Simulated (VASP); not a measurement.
# MgTl (P4/mmm) in VASP: single point with PBEsol

Aim: the single point of MgTl with PBEsol.

All numbers are computed with VASP 6.6.1; they aren't measurements. Logs are shortened: lines on timing, memory, paths and dates and some standing lists are left out, and cuts for length are marked.

## Step 1: The cell of the first run

It takes space group P4/mmm (No. 123, tetragonal). The conventional cell has a = 3.595 Å, b = 3.595 Å, c = 3.654 Å, α = 90.00°, β = 90.00°, γ = 90.00°. Mg (site symmetry 4/mmm) has 8 Tl at 3.13 Å and 6 Mg at 3.60 to 3.65 Å within 4.1 Å. Within 4.1 Å of Tl (site symmetry 4/mmm) lie 8 Mg at 3.13 Å and 6 Tl at 3.60 to 3.65 Å.

## Step 2: Single point, PBEsol

INCAR reads:

```
ALGO = Normal ; EDIFF = 1E-6
ENCUT = 600 ; GGA = PS
GGA_COMPAT = F ; ISIF = 2
ISMEAR = -1 ; LASPH = T
LCHARG = F ; LREAL = F
LWAVE = F ; NBANDS = 14
NELM = 120 ; PREC = Accurate
SIGMA = 0.0543
```

KPOINTS reads:

```
k-points
0
Gamma
  9 9 9
```

POSCAR reads:

```
MgTl
1.0
    3.5954000000      0.0000000000      0.0000000000
    0.0000000000      3.5954000000      0.0000000000
    0.0000000000      0.0000000000      3.6535190000
Mg Tl
1 1
Direct
    0.0000000000      0.0000000000      0.0000000000
    0.5000000000      0.5000000000      0.5000000000
```

Potentials or basis: VASP PAW PBE potentials, release 64 (Mg, Tl_d).

The run is started by

```bash
$ cat potpaw_PBE.64/Mg/POTCAR potpaw_PBE.64/Tl_d/POTCAR > POTCAR
$ mpirun -np 1 vasp_std > vasp.out
```

OUTCAR:

```text
EDIFF = 1E-6
   ENCUT = 600
   GGA = PS
   ISIF = 2
   ISMEAR = -1
   LASPH = T
   LREAL = F
   NELM = 120
   PREC = Accurate

 ion  position               nearest neighbor table
   1  0.000  0.000  0.000-   2 3.13   2 3.13   2 3.13   2 3.13   2 3.13   2 3.13   2 3.13   2 3.13

   2  0.500  0.500  0.500-   1 3.13   1 3.13   1 3.13   1 3.13   1 3.13   1 3.13   1 3.13   1 3.13

  LATTYP: Found a simple tetragonal cell.
 ALAT       =     3.5954000000
 C/A-ratio  =     1.0161648217

  Lattice vectors:

 A1 = (   3.5954000000,   0.0000000000,   0.0000000000)
 A2 = (   0.0000000000,   3.5954000000,   0.0000000000)
 A3 = (   0.0000000000,   0.0000000000,   3.6535190000)

Analysis of symmetry for initial positions (statically):
=====================================================================
 Subroutine PRICEL returns:
 Original cell was already a primitive cell.

 Routine SETGRP: Setting up the symmetry group for a
 simple tetragonal supercell.

 Subroutine GETGRP returns: Found 16 space group operations
 (whereof 16 operations were pure point group operations)
 out of a pool of 16 trial point group operations.

The static configuration has the point symmetry D_4h.

Analysis of symmetry for dynamics (positions and initial velocities):
=====================================================================
 Subroutine PRICEL returns:
 Original cell was already a primitive cell.

 Routine SETGRP: Setting up the symmetry group for a
 simple tetragonal supercell.

 Subroutine GETGRP returns: Found 16 space group operations
 (whereof 16 operations were pure point group operations)
 out of a pool of 16 trial point group operations.

The dynamic configuration has the point symmetry D_4h.

 Subroutine INISYM returns: Found 16 space group operations
 (whereof 16 operations are pure point group operations),
 and found     1 'primitive' translations

----------------------------------------------------------------------------------------

                                     Primitive cell

  volume of cell :      47.2287

  direct lattice vectors                    reciprocal lattice vectors
     3.595400000  0.000000000  0.000000000     0.278133170  0.000000000  0.000000000
     0.000000000  3.595400000  0.000000000     0.000000000  0.278133170  0.000000000
     0.000000000  0.000000000  3.653519000     0.000000000  0.000000000  0.273708718

  length of vectors
[... 91 lines left out ...]
   TEBEG  =    0.0;   TEEND  =   0.0 temperature during run
   PSTRESS=    0.0 pullay stress
   NELECT =      15.0000    total number of electrons
   NUPDOWN=      -1.0000    fix difference up-down
   EMIN   =  10.00;   EMAX   =-10.00  energy-range for DOS
   EFERMI =   0.00;   METHOD = LEGACY
   ISMEAR =    -1;   SIGMA  =   0.05  broadening in eV -4-tet -1-fermi 0-gaus
   EFERMI_NEDOS =   21; number of points for ismear=-14 and -15
   IALGO  =     38    algorithm
   IMIX   =      4    mixing-type and parameters
     AMIX     =   0.40;   BMIX     =  1.00
     AMIX_MAG =   1.60;   BMIX_MAG =  1.00
  volume/ion in A,a.u.               =      23.61       159.36
  Fermi-wavevector in a.u.,A,eV,Ry     =   1.116958  2.110744 16.974548  1.247594
  Thomas-Fermi vector in A             =   2.253576
   LORBIT       =      0    0 simple, 1 ext, 2 COOP (PROOUT), +10 PAW based schemes
   GGA     = PS    functional components
   LHFCALC =     F    Hartree Fock is set to
   AEXX    =    0.0000 exact exchange contribution
   IVDW    =     0    specifies the selected vdW correction
   LEPSILON=     F    determine dielectric tensor
   LRPA    =     F    only Hartree local field effects (RPA)
 non-spin polarized calculation
  energy-cutoff  :      600.00
  volume of cell :       47.23
 maximum number of plane-waves:      1592
 NGX is ok and might be reduce to    30
   NGX = 15   NGY = 15   NGZ = 15

 number of electron      15.0000001 magnetization

 Free energy of the ion-electron system (eV)
  ---------------------------------------------------
  ext. energy  EPLUGINS =         0.00000000
  ---------------------------------------------------
  free energy    TOTEN  =        -4.53947520 eV

  energy without entropy =       -4.53099128  energy(sigma->0) =       -4.53523324

 E-fermi :   5.6651     XC(G=0):  -9.9148

 val. band max:        5.6450864129   @ k =   0.3333   0.2222   0.0000
 cond. band min:       5.6852627169   @ k =   0.2222   0.2222   0.2222
 fundamental gap:      0.0401763039
 Fermi energy:         5.6651118264

 k-point     1 :       0.0000    0.0000    0.0000
  band No.  band energies     occupation
      1      -6.1756      2.00000
      2      -6.1534      2.00000
      3      -5.7959      2.00000
      4      -5.7959      2.00000
      5      -5.7874      2.00000
      6      -4.0924      2.00000
      7       7.8196      0.00000
      8       8.1801      0.00000
      9       8.1801      0.00000
     10       9.1584      0.00000
     11      10.8613      0.00000
     12      10.9954      0.00000
     13      19.3296      0.00000
     14      19.4438      0.00000
[... 377 lines left out ...]
      1      -6.0676      2.00000
      2      -5.9646      2.00000
      3      -5.9499      2.00000
      4      -5.8503      2.00000
      5      -5.8114      2.00000
      6      -1.6982      2.00000
      7       1.2674      2.00000
      8       8.2873      0.00000
      9       9.0324      0.00000
     10      10.5612      0.00000
     11      11.0399      0.00000
     12      13.8600      0.00000
     13      14.5729      0.00000
     14      15.4577      0.00000

 [... further k-points ...]

------------------------ aborting loop because EDIFF is reached ----------------------------------------

  FORCE on cell =-STRESS in cart. coord.  units (eV):
  Direction    XX          YY          ZZ          XY          YZ          ZX
  --------------------------------------------------------------------------------------
  -------------------------------------------------------------------------------------
  Total       -0.0690326     -0.0690326      0.0252630      0.0000000      0.0000000     -0.0000000
  in kB       -2.3418483     -2.3418483      0.8570186      0.0000000      0.0000000     -0.0000000
  external PRESSURE =      -1.2755593 kB  Pullay stress =       0.0000000 kB

 VOLUME and BASIS-vectors are now :
 -----------------------------------------------------------------------------
  energy-cutoff  :      600.00
  volume of cell :       47.23
      direct lattice vectors                 reciprocal lattice vectors
     3.595400000  0.000000000  0.000000000     0.278133170  0.000000000  0.000000000
     0.000000000  3.595400000  0.000000000     0.000000000  0.278133170  0.000000000
     0.000000000  0.000000000  3.653519000     0.000000000  0.000000000  0.273708718

 POSITION                                       TOTAL-FORCE (eV/Angst)
 -----------------------------------------------------------------------------------
      0.00000      0.00000      0.00000         0.000000      0.000000      0.000000
      1.79770      1.79770      1.82676         0.000000      0.000000      0.000000
 -----------------------------------------------------------------------------------
    total drift:                                0.000000      0.000000      0.000000

  FREE ENERGIE OF THE ION-ELECTRON SYSTEM (eV)
  ---------------------------------------------------
  free  energy   TOTEN  =        -4.5394751953 eV

  energy  without entropy=       -4.5309912761  energy(sigma->0) =       -4.53523324
```

stdout:

```text
POSCAR found type information on POSCAR MgTl
 POSCAR found :  2 types and       2 ions
 scaLAPACK will be used
 -----------------------------------------------------------------------------
|                                                                             |
|                                                                             |
|     You enforced a specific xc type in the INCAR file but a different       |
|     I HOPE YOU KNOW WHAT YOU ARE DOING!                                     |
|                                                                             |
 -----------------------------------------------------------------------------

 LDA part: xc-table for (Slater+PW92), standard interpolation
 POSCAR, INCAR and KPOINTS ok, starting setup
 FFT: planning ... GRIDC
 FFT: planning ... GRID_SOFT
 FFT: planning ... GRID
 WAVECAR not read
 entering main loop
```

Wall time 32 s (1 thread of Intel Xeon (Emerald Rapids), shared host); peak memory 0.22 GiB.

What came out:

- Free energy: -4.5395 eV
- Pressure: -0.1 GPa
- Band gap on the k mesh: zero (an odd number of electrons rules out a gap without spin polarisation)

Levels at points of the mesh, in eV from the Fermi level:
| k point | band 5 | band 6 | band 7 | band 8 | band 9 | band 10 |
| --- | --- | --- | --- | --- | --- | --- |
| (0.00, 0.00, 0.00) | -11.45 | -9.76 | 2.15 | 2.51 | 2.51 | 3.49 |

Caveat: the PAW data sets were made with another functional, which shifts forces and pressure a little; spin-orbit coupling is left out, which moves the levels of the heavy elements.

The gap in the log of VASP goes by the Fermi energy; the results here count the filled bands.